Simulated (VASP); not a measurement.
Given:

```xyz
4
Lattice="-2.0778 2.9592 3.4993 2.0778 -2.9592 3.4993 2.0778 2.9592 -3.4993" Properties=species:S:1:pos:R:3 pbc="T T T"
Rb     0.0000     0.0000     5.2489
Rb     0.0000     0.0000     1.7496
O      0.0000     3.6990     0.0000
O      0.0000     2.2194     0.0000
```

The numbers are results of LDA (Ceperley-Alder, Perdew-Zunger), VASP's LDA PAW potentials (set 64) (plane waves; VASP), not measurements. Numerical set-up: 400 eV cut-off, 5×5×5 Γ-centred mesh, Gaussian smearing of 0.20 eV, potentials Rb_sv O.

At this cut-off the stress carries a Pulay error, which pulls relaxed volumes low.

Task: Give the stress tensor in GPa (positive for a compressed cell).

Result: 
```
-4.95   0.00   0.00
 0.00  -3.14   0.00
 0.00   0.00  -5.34
```
The pressure is its mean diagonal, -4.48 GPa.

The structure comes from a measured Rb2O2 entry of the Crystallography Open Database, whose conditions weren't checked. The cell was not relaxed at this level.
